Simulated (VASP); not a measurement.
# NbTe2 under strain, part 2 of 4

Aim: follow the pressure of NbTe2 through compression, expansion and shear. All runs use LDA. Left out of this account: 1 further run (fields: a reference on another mesh). The start is a computed cell from the Materials Project.

VASP 6.6.1; LDA; plane waves and PAW (Nb_sv, Te).

Still holding for the runs below: This run has no spin polarisation. Its electron count is odd, so without a moment it is a metal by construction. The k-mesh is coarse for a metal. Spin-orbit coupling is off here; with elements this heavy it splits and shifts levels by tenths of an eV or more.

So far, pressure (GPa): step 2 (bands, cell as listed) -5.15.

### Step 3. Bands, volume times 1.04

The cell is expanded evenly, with fractional positions held.

INCAR reads:

```
SYSTEM = NbTe2
PREC = Accurate
ENCUT = 400
EDIFF = 1E-06
NELM = 100
ISMEAR = -1
SIGMA = 0.05
LREAL = .FALSE.
ALGO = Normal
GGA = CA
NBANDS = 25
LASPH = .TRUE.
LORBIT = 11
LWAVE = .FALSE.
LCHARG = .FALSE.
KPAR = 4
```

POSCAR reads:

```
NbTe2
1.0
    3.7694231685      0.0000000000      0.0000000000
   -1.8847115843      3.2644162215      0.0000000000
    0.0000000000      0.0000000000      7.2423333935
Nb Te
1 2
Direct
    0.0000000000      0.0000000000      0.0000000000
    0.6666666700      0.3333333300      0.7456322300
    0.3333333300      0.6666666700      0.2543677700
```

KPOINTS reads:

```
Automatic mesh
0
Gamma
9 9 4
0 0 0
```

KPOINTS_OPT reads:

```
Line mode
16
Line-mode
Reciprocal
  0.00000000   0.00000000   0.00000000 GAMMA
  0.50000000   0.00000000   0.00000000 M

  0.50000000   0.00000000   0.00000000 M
  0.33333333   0.33333333   0.00000000 K

  0.33333333   0.33333333   0.00000000 K
  0.00000000   0.00000000   0.00000000 GAMMA

  0.00000000   0.00000000   0.00000000 GAMMA
  0.00000000   0.00000000   0.50000000 A

  0.00000000   0.00000000   0.50000000 A
  0.50000000   0.00000000   0.50000000 L

  0.50000000   0.00000000   0.50000000 L
  0.33333333   0.33333333   0.50000000 H

  0.33333333   0.33333333   0.50000000 H
  0.00000000   0.00000000   0.50000000 A

  0.50000000   0.00000000   0.50000000 L
  0.50000000   0.00000000   0.00000000 M

  0.33333333   0.33333333   0.00000000 K
  0.33333333   0.33333333   0.50000000 H
```

PAW data sets: Nb_sv and Te (LDA family, release 64).

On the command line:

```
$ mpirun -np 4 vasp_std
```

Log:

```text
[... set-up lines as in an earlier step ...]
 entering main loop
       N       E                     dE             d eps       ncg     rms          rms(c)
DAV:   1     0.140263554970E+03    0.14026E+03   -0.93610E+03  2246   0.707E+02
DAV:   2    -0.117645074907E+02   -0.15203E+03   -0.14653E+03  3024   0.237E+02
DAV:   3    -0.205264940109E+02   -0.87620E+01   -0.86230E+01  3324   0.465E+01
DAV:   4    -0.209134063852E+02   -0.38691E+00   -0.38519E+00  2996   0.100E+01
DAV:   5    -0.209259251943E+02   -0.12519E-01   -0.12515E-01  3286   0.174E+00    0.933E+00
DAV:   6    -0.203145363861E+02    0.61139E+00   -0.72571E+00  3148   0.120E+01    0.635E+00
DAV:   7    -0.199806694272E+02    0.33387E+00   -0.22910E+00  3047   0.645E+00    0.298E+00
DAV:   8    -0.199272024882E+02    0.53467E-01   -0.16923E-01  3474   0.244E+00    0.545E-01
DAV:   9    -0.199257436934E+02    0.14588E-02   -0.97277E-03  2655   0.558E-01    0.350E-01
DAV:  10    -0.199255200740E+02    0.22362E-03   -0.77149E-04  3408   0.188E-01    0.166E-01
DAV:  11    -0.199254811340E+02    0.38940E-04   -0.12677E-04  3086   0.802E-02    0.440E-02
DAV:  12    -0.199254792566E+02    0.18774E-05   -0.42988E-05  3400   0.328E-02    0.171E-02
DAV:  13    -0.199254792111E+02    0.45527E-07   -0.11693E-06  1938   0.754E-03
   1 F= -.19925479E+02 E0= -.19915022E+02  d E =-.209152E-01
 Start KPOINTS_OPT (optional k-point list driver)
k-point batch [1-43\144]
       N       E                     dE             ncg
DAV:   1    -0.286214244271E+04   -0.25844E+05     2326
DAV:   2    -0.900982993336E+04   -0.61477E+04     2956
DAV:   3    -0.937494927603E+04   -0.36512E+03     3274
DAV:   4    -0.939172692582E+04   -0.16778E+02     3050
DAV:   5    -0.939216753801E+04   -0.44061E+00     3136
DAV:   6    -0.939217697381E+04   -0.94358E-02     3081
DAV:   7    -0.939217717126E+04   -0.19745E-03     3138
DAV:   8    -0.939217717482E+04   -0.35643E-05     2357
DAV:   9    -0.939217717508E+04   -0.26036E-06     2080
[...]
k-point batch [130-144\144]
       N       E                     dE             ncg
DAV:   1     0.143902689033E+05   -0.12635E+05      838
DAV:   2     0.124231391259E+05   -0.19671E+04     1035
DAV:   3     0.123138130879E+05   -0.10933E+03     1060
DAV:   4     0.123062654920E+05   -0.75476E+01     1163
DAV:   5     0.123061273133E+05   -0.13818E+00     1064
DAV:   6     0.123061233256E+05   -0.39877E-02     1116
DAV:   7     0.123061232715E+05   -0.54106E-04     1046
DAV:   8     0.123061232703E+05   -0.11799E-05      868
DAV:   9     0.123061232703E+05   -0.71381E-07      715
```

Elapsed: 54 s, on 4 MPI ranks of Intel Xeon Platinum 8488C (Sapphire Rapids), shared host; peak memory 0.9 GiB.

Parts of OUTCAR (step 3):

```text
  LATTYP: Found a hexagonal cell.
 ALAT       =     3.7694231685
 C/A-ratio  =     1.9213373160

The static configuration has the point symmetry D_3d.

 Found     43 irreducible k-points:

   dimension x,y,z NGX =    28 NGY =   28 NGZ =   48
   dimension x,y,z NGXF=    56 NGYF=   56 NGZF=   96

   ENCUT  =  400.0 eV  29.40 Ry    5.42 a.u.   6.15  6.15 11.81*2*pi/ulx,y,z

   NELECT =      25.0000    total number of electrons

 E-fermi :   6.4395

 k-point     1 :       0.0000    0.0000    0.0000
  band No.  band energies     occupation
    ...
      9       4.3327      2.00000
     10       5.7757      2.00000
     11       6.0368      1.99936
     12       6.4422      0.97289
     13       6.4422      0.97289
     14       7.2910      0.00000
     15       7.2910      0.00000
     16       9.7377      0.00000
     17       9.7377      0.00000
     18      11.1816      0.00000
    ...

 k-point     2 :       0.1111   -0.0000    0.0000
  band No.  band energies     occupation
    ...
      9       4.3813      2.00000
     10       5.5471      2.00000
     11       5.9310      1.99992
     12       6.0699      1.99877
     13       6.1437      1.99461
     14       7.1521      0.00000
     15       7.5524      0.00000
     16       9.2198      0.00000
     17       9.6497      0.00000
     18      11.8184      0.00000
    ...

  Total       -4.2689239     -4.2689239     -3.9666051      0.0000000      0.0000000     -0.0000000
  in kB      -76.7485282    -76.7485282    -71.3133133      0.0000000      0.0000000     -0.0000000
  external PRESSURE =     -74.9367899 kB  Pullay stress =       0.0000000 kB

  energy-cutoff  :      400.00
  volume of cell :       89.12
      direct lattice vectors                 reciprocal lattice vectors
     3.769423168  0.000000000  0.000000000     0.265292581  0.153166743  0.000000000
    -1.884711584  3.264416221  0.000000000     0.000000000  0.306333486  0.000000000
     0.000000000  0.000000000  7.242333394     0.000000000  0.000000000  0.138077046

 POSITION                                       TOTAL-FORCE (eV/Angst)
 -----------------------------------------------------------------------------------
      0.00000      0.00000      0.00000        -0.000000      0.000000     -0.000000
      1.88471      1.08814      5.40012         0.000000      0.000000      0.709265
     -0.00000      2.17628      1.84222        -0.000000     -0.000000     -0.709265
 -----------------------------------------------------------------------------------
    total drift:                                0.000000      0.000000     -0.000000

  FREE ENERGIE OF THE ION-ELECTRON SYSTEM (eV)
  ---------------------------------------------------
  free  energy   TOTEN  =       -19.9254792111 eV

  energy  without entropy=      -19.9045640402  energy(sigma->0) =      -19.91502163

 total charge
# of ion       s       p       d       tot
------------------------------------------
    1        2.145   5.988   2.399  10.532
    2        1.389   1.964   0.046   3.399
    3        1.389   1.964   0.046   3.399
--------------------------------------------------
tot          4.923   9.915   2.492  17.330

[... 2 parts as in an earlier step ...]

[... 7 further parts left out ...]
```

This step gave:

```
free energy (TOTEN)     : -19.93 eV
energy at zero smearing : -19.92 eV
Fermi energy            : 6.439 eV
pressure                : -7.494 GPa
```

Electronic bands along the path, in eV, zero at the Fermi level; # counts the bands kept:

| point | #3 | #4 | #5 | #6 | #7 | #8 | #9 | #10 |
| --- | --- | --- | --- | --- | --- | --- | --- | --- |
| Γ | -2.11 | -0.66 | -0.40 | 0.00 | 0.00 | 0.85 | 0.85 | 3.30 |
| 0.47 of the way | -2.60 | -2.02 | -0.93 | -0.82 | -0.48 | 0.81 | 1.25 | 2.85 |
| M | -3.02 | -2.44 | -2.32 | -0.88 | -0.72 | 1.24 | 1.68 | 2.72 |
| 0.47 of the way | -2.88 | -2.74 | -2.43 | -2.18 | 0.30 | 1.28 | 1.53 | 2.53 |
| K | -3.93 | -2.59 | -2.58 | -2.58 | 1.00 | 1.23 | 1.23 | 2.42 |
| 0.53 of the way | -2.93 | -2.01 | -1.88 | -0.93 | -0.13 | 1.02 | 1.18 | 2.39 |
| Γ | -2.11 | -0.66 | -0.40 | 0.00 | 0.00 | 0.85 | 0.85 | 3.30 |
| 0.47 of the way | -2.10 | -1.74 | 0.00 | 0.00 | 0.18 | 0.79 | 0.79 | 3.40 |
| A | -2.08 | -2.08 | 0.00 | 0.00 | 0.39 | 0.72 | 0.72 | 3.53 |
| 0.47 of the way | -2.57 | -2.04 | -1.71 | -0.80 | -0.25 | 1.35 | 1.36 | 2.20 |
| L | -3.11 | -2.42 | -1.46 | -1.03 | -0.63 | 1.24 | 1.72 | 3.03 |
| 0.47 of the way | -3.01 | -2.72 | -2.17 | -1.75 | -0.10 | 1.21 | 1.51 | 2.51 |
| H | -3.96 | -3.02 | -2.43 | -2.43 | 0.74 | 0.74 | 1.01 | 3.28 |
| 0.53 of the way | -2.87 | -2.01 | -1.89 | -1.38 | 0.21 | 0.72 | 1.69 | 2.30 |
| A | -2.08 | -2.08 | 0.00 | 0.00 | 0.39 | 0.72 | 0.72 | 3.53 |
| jump to L | -3.11 | -2.42 | -1.46 | -1.03 | -0.63 | 1.24 | 1.72 | 3.03 |
| 0.53 of the way | -3.05 | -2.37 | -2.04 | -0.79 | -0.76 | 1.24 | 1.71 | 2.96 |
| M | -3.02 | -2.44 | -2.32 | -0.88 | -0.72 | 1.24 | 1.68 | 2.72 |
| jump to K | -3.93 | -2.59 | -2.58 | -2.58 | 1.00 | 1.23 | 1.23 | 2.42 |
| 0.47 of the way | -3.95 | -2.77 | -2.51 | -2.51 | 0.98 | 0.98 | 1.00 | 2.81 |
| H | -3.96 | -3.02 | -2.43 | -2.43 | 0.74 | 0.74 | 1.01 | 3.28 |

Of the projections kept (Nb, Te), the largest for each band there; the rest of the weight can lie on other orbitals:

| point | #3 | #4 | #5 | #6 | #7 | #8 | #9 | #10 |
| --- | --- | --- | --- | --- | --- | --- | --- | --- |
| Γ | Nb 0.63 | Te 0.97 | Nb 0.89 | Nb 0.96 | Nb 0.96 | Te 0.99 | Te 0.99 | Te 0.57 |
| M | Te 0.53 | Te 0.93 | Nb 0.53 | Te 0.96 | Nb 0.78 | Nb 1.00 | Nb 0.94 | Nb 0.81 |
| K | Te 0.69 | Te 0.92 | Te 0.67 | Te 0.67 | Nb 0.95 | Nb 0.80 | Nb 0.80 | Nb 0.81 |
| Γ | Nb 0.63 | Te 0.97 | Nb 0.89 | Nb 0.96 | Nb 0.96 | Te 0.99 | Te 0.99 | Te 0.57 |
| A | Nb 0.64 | Nb 0.64 | Nb 0.96 | Nb 0.96 | Nb 0.79 | Te 0.99 | Te 0.99 | Te 0.57 |
| L | Te 0.57 | Nb 0.51 | Te 0.93 | Nb 0.85 | Te 0.95 | Nb 1.00 | Nb 0.95 | Nb 0.62 |

Force by atom:

| atom | x (eV/Å) | y (eV/Å) | z (eV/Å) | size |
| --- | --- | --- | --- | --- |
| Nb1 | 0.000 | 0.000 | 0.000 | 0.000 |
| Te2 | 0.000 | 0.000 | 0.709 | 0.709 |
| Te3 | 0.000 | 0.000 | -0.709 | 0.709 |

 The pressure is -7.49 GPa.

For the pressure, step 2 gave -5.15 GPa; this run, with cell volume +4.0 %, gives -7.49 GPa.

### Step 4. Bands, volume times 1.08

The cell is expanded evenly, with fractional positions held.

INCAR is that of step 3.

POSCAR reads:

```
NbTe2
1.0
    3.8171424516      0.0000000000      0.0000000000
   -1.9085712259      3.3057423329      0.0000000000
    0.0000000000      0.0000000000      7.3340182328
Nb Te
1 2
Direct
    0.0000000000      0.0000000000      0.0000000000
    0.6666666700      0.3333333300      0.7456322300
    0.3333333300      0.6666666700      0.2543677700
```

KPOINTS is that of step 3.

KPOINTS_OPT is that of step 3.

On the command line:

```
$ mpirun -np 4 vasp_std
```

Log:

```text
[... set-up lines as in an earlier step ...]
 entering main loop
       N       E                     dE             d eps       ncg     rms          rms(c)
DAV:   1     0.138927384059E+03    0.13893E+03   -0.93240E+03  2246   0.703E+02
DAV:   2    -0.115991989365E+02   -0.15053E+03   -0.14514E+03  3019   0.235E+02
DAV:   3    -0.204603934580E+02   -0.88612E+01   -0.87200E+01  3314   0.463E+01
DAV:   4    -0.208477483536E+02   -0.38735E+00   -0.38620E+00  3076   0.103E+01
DAV:   5    -0.208588034380E+02   -0.11055E-01   -0.11051E-01  3146   0.163E+00    0.902E+00
DAV:   6    -0.202561015816E+02    0.60270E+00   -0.94656E+00  3188   0.128E+01    0.654E+00
DAV:   7    -0.198068092227E+02    0.44929E+00   -0.30717E+00  3066   0.718E+00    0.297E+00
DAV:   8    -0.197499128006E+02    0.56896E-01   -0.19027E-01  3394   0.254E+00    0.559E-01
DAV:   9    -0.197478822943E+02    0.20305E-02   -0.12337E-02  2714   0.601E-01    0.375E-01
DAV:  10    -0.197476041295E+02    0.27816E-03   -0.88001E-04  3393   0.193E-01    0.210E-01
DAV:  11    -0.197475407956E+02    0.63334E-04   -0.17616E-04  3070   0.938E-02    0.539E-02
DAV:  12    -0.197475311870E+02    0.96086E-05   -0.92212E-05  3594   0.458E-02    0.186E-02
DAV:  13    -0.197475310905E+02    0.96480E-07   -0.40229E-06  2850   0.144E-02
   1 F= -.19747531E+02 E0= -.19736270E+02  d E =-.225221E-01
 Start KPOINTS_OPT (optional k-point list driver)
k-point batch [1-43\144]
       N       E                     dE             ncg
DAV:   1    -0.341192431016E+04   -0.26433E+05     2374
DAV:   2    -0.943345086269E+04   -0.60215E+04     3051
DAV:   3    -0.978415946445E+04   -0.35071E+03     3186
DAV:   4    -0.980113701262E+04   -0.16978E+02     3068
DAV:   5    -0.980156742611E+04   -0.43041E+00     3040
DAV:   6    -0.980157719214E+04   -0.97660E-02     3097
DAV:   7    -0.980157737595E+04   -0.18381E-03     3051
DAV:   8    -0.980157737962E+04   -0.36640E-05     2510
DAV:   9    -0.980157737985E+04   -0.22801E-06     2034
[...]
k-point batch [130-144\144]
       N       E                     dE             ncg
DAV:   1     0.143106664679E+05   -0.12682E+05      846
DAV:   2     0.123808868479E+05   -0.19298E+04     1059
DAV:   3     0.122726177934E+05   -0.10827E+03     1092
DAV:   4     0.122662307574E+05   -0.63870E+01     1115
DAV:   5     0.122660843234E+05   -0.14643E+00     1044
DAV:   6     0.122660801443E+05   -0.41792E-02     1088
DAV:   7     0.122660800813E+05   -0.62989E-04     1050
DAV:   8     0.122660800797E+05   -0.15428E-05      828
DAV:   9     0.122660800797E+05   -0.63636E-07      737
```

It took 44 s on 4 MPI ranks; peak memory 0.91 GiB; 2.8 min of CPU time.

OUTCAR, selected parts (step 4):

```text
  LATTYP: Found a hexagonal cell.
 ALAT       =     3.8171424516
 C/A-ratio  =     1.9213373160

The static configuration has the point symmetry D_3d.

 Found     43 irreducible k-points:

   ENCUT  =  400.0 eV  29.40 Ry    5.42 a.u.   6.22  6.22 11.96*2*pi/ulx,y,z

   NELECT =      25.0000    total number of electrons

 E-fermi :   6.0091

 k-point     1 :       0.0000    0.0000    0.0000
  band No.  band energies     occupation
    ...
      9       3.9784      2.00000
     10       5.3303      2.00000
     11       5.6598      1.99815
     12       6.0225      0.86744
     13       6.0225      0.86744
     14       6.7752      0.00000
     15       6.7752      0.00000
     16       9.1363      0.00000
     17       9.1363      0.00000
     18      10.4644      0.00000
    ...

 k-point     2 :       0.1111    0.0000    0.0000
  band No.  band energies     occupation
    ...
      9       4.0227      2.00000
     10       5.1369      2.00000
     11       5.4826      1.99995
     12       5.6545      1.99834
     13       5.7453      1.98984
     14       6.6672      0.00000
     15       7.0374      0.00000
     16       8.6594      0.00000
     17       9.0583      0.00000
     18      11.1044      0.00000
    ...

  Total       -5.4175790     -5.4175790     -5.3412625      0.0000000      0.0000000      0.0000000
  in kB      -93.7921475    -93.7921475    -92.4709147      0.0000000      0.0000000      0.0000000
  external PRESSURE =     -93.3517366 kB  Pullay stress =       0.0000000 kB

  energy-cutoff  :      400.00
  volume of cell :       92.54
      direct lattice vectors                 reciprocal lattice vectors
     3.817142452  0.000000000  0.000000000     0.261976076  0.151251958  0.000000000
    -1.908571226  3.305742333  0.000000000     0.000000000  0.302503916  0.000000000
     0.000000000  0.000000000  7.334018233     0.000000000  0.000000000  0.136350902

 POSITION                                       TOTAL-FORCE (eV/Angst)
 -----------------------------------------------------------------------------------
      0.00000      0.00000      0.00000         0.000000      0.000000      0.000000
      1.90857      1.10191      5.46848         0.000000      0.000000      1.062433
     -0.00000      2.20383      1.86554        -0.000000     -0.000000     -1.062433
 -----------------------------------------------------------------------------------
    total drift:                                0.000000      0.000000     -0.000000

  FREE ENERGIE OF THE ION-ELECTRON SYSTEM (eV)
  ---------------------------------------------------
  free  energy   TOTEN  =       -19.7475310905 eV

  energy  without entropy=      -19.7250090278  energy(sigma->0) =      -19.73627006

 total charge
# of ion       s       p       d       tot
------------------------------------------
    1        2.141   5.981   2.367  10.490
    2        1.390   1.949   0.042   3.380
    3        1.390   1.949   0.042   3.380
--------------------------------------------------
tot          4.920   9.879   2.451  17.251

[... 3 parts as in an earlier step ...]

[... 7 further parts left out ...]
```

Numbers from this step:

| Property | Result |
| --- | --- |
| free energy (TOTEN) | -19.75 eV |
| energy at zero smearing | -19.74 eV |
| Fermi energy | 6.009 eV |
| pressure | -9.335 GPa |

The electronic bands at the labelled points (eV, zero at the Fermi level; # counts the bands kept):

| point | #3 | #4 | #5 | #6 | #7 | #8 | #9 | #10 |
| --- | --- | --- | --- | --- | --- | --- | --- | --- |
| Γ | -2.03 | -0.68 | -0.35 | 0.01 | 0.01 | 0.77 | 0.77 | 3.13 |
| 0.47 of the way | -2.53 | -1.95 | -0.95 | -0.80 | -0.44 | 0.78 | 1.17 | 2.70 |
| M | -2.92 | -2.36 | -2.24 | -0.87 | -0.68 | 1.17 | 1.60 | 2.64 |
| 0.53 of the way | -2.76 | -2.67 | -2.56 | -2.14 | 0.39 | 1.22 | 1.41 | 2.30 |
| K | -3.76 | -2.51 | -2.51 | -2.51 | 0.95 | 1.17 | 1.17 | 2.33 |
| 0.47 of the way | -3.25 | -2.09 | -2.09 | -1.17 | 0.01 | 0.97 | 1.26 | 2.13 |
| Γ | -2.03 | -0.68 | -0.35 | 0.01 | 0.01 | 0.77 | 0.77 | 3.13 |
| 0.53 of the way | -2.02 | -1.86 | 0.01 | 0.01 | 0.21 | 0.70 | 0.70 | 3.25 |
| A | -2.01 | -2.01 | 0.01 | 0.01 | 0.35 | 0.64 | 0.64 | 3.34 |
| 0.47 of the way | -2.48 | -1.97 | -1.66 | -0.77 | -0.24 | 1.26 | 1.28 | 2.10 |
| L | -3.00 | -2.33 | -1.45 | -0.96 | -0.64 | 1.17 | 1.62 | 2.90 |
| 0.53 of the way | -2.90 | -2.68 | -2.29 | -1.81 | 0.02 | 1.11 | 1.38 | 2.44 |
| H | -3.82 | -2.91 | -2.37 | -2.37 | 0.73 | 0.73 | 0.96 | 3.13 |
| 0.47 of the way | -2.79 | -2.14 | -1.97 | -1.50 | 0.28 | 0.57 | 1.60 | 2.12 |
| A | -2.01 | -2.01 | 0.01 | 0.01 | 0.35 | 0.64 | 0.64 | 3.34 |
| jump to L | -3.00 | -2.33 | -1.45 | -0.96 | -0.64 | 1.17 | 1.62 | 2.90 |
| 0.47 of the way | -2.96 | -2.29 | -1.90 | -0.78 | -0.74 | 1.17 | 1.62 | 2.97 |
| M | -2.92 | -2.36 | -2.24 | -0.87 | -0.68 | 1.17 | 1.60 | 2.64 |
| jump to K | -3.76 | -2.51 | -2.51 | -2.51 | 0.95 | 1.17 | 1.17 | 2.33 |
| 0.47 of the way | -3.79 | -2.68 | -2.45 | -2.45 | 0.94 | 0.94 | 0.96 | 2.69 |
| H | -3.82 | -2.91 | -2.37 | -2.37 | 0.73 | 0.73 | 0.96 | 3.13 |

Of the projections kept (Nb, Te), the largest for each band there; the rest of the weight can lie on other orbitals:

| point | #3 | #4 | #5 | #6 | #7 | #8 | #9 | #10 |
| --- | --- | --- | --- | --- | --- | --- | --- | --- |
| Γ | Nb 0.63 | Te 0.97 | Nb 0.89 | Nb 0.96 | Nb 0.96 | Te 0.99 | Te 0.99 | Te 0.56 |
| M | Te 0.53 | Te 0.93 | Nb 0.53 | Te 0.96 | Nb 0.79 | Nb 1.00 | Nb 0.95 | Nb 0.81 |
| K | Te 0.69 | Te 0.93 | Te 0.67 | Te 0.67 | Nb 0.96 | Nb 0.81 | Nb 0.81 | Nb 0.81 |
| Γ | Nb 0.63 | Te 0.97 | Nb 0.89 | Nb 0.96 | Nb 0.96 | Te 0.99 | Te 0.99 | Te 0.56 |
| A | Nb 0.64 | Nb 0.64 | Nb 0.96 | Nb 0.96 | Nb 0.80 | Te 0.99 | Te 0.99 | Te 0.56 |
| L | Te 0.57 | Nb 0.51 | Te 0.94 | Nb 0.86 | Te 0.95 | Nb 1.00 | Nb 0.95 | Nb 0.62 |

Force by atom:

| atom | x (eV/Å) | y (eV/Å) | z (eV/Å) | size |
| --- | --- | --- | --- | --- |
| Nb1 | 0.00 | 0.00 | 0.00 | 0.00 |
| Te2 | 0.00 | 0.00 | 1.06 | 1.06 |
| Te3 | 0.00 | 0.00 | -1.06 | 1.06 |

 The pressure is -9.34 GPa.

Between step 2 and this run (cell volume +8.0 %) the value for the pressure moves from -5.15 GPa to -9.34 GPa.

(Continued in part 3 of 4.)

[Lines on the potential files, build, host, timing and source positions are cut from VASP's logs without a mark.]

[Logs are printed without paths, hosts, clocks, repeated set-up lines and the standing remarks that a program may print on its own settings, such as how far it seeks lower states.]

[Hosts, paths, dates, database ids (printed as entryN), source tags and the programs' standing remarks are cut or masked in the printed files.]

[A measured line is paired with the nearest computed mode of its activity, which favours agreement.]

[In band tables of VASP the shares of atoms and orbitals are scaled to a sum of 1 inside the atoms' spheres.]
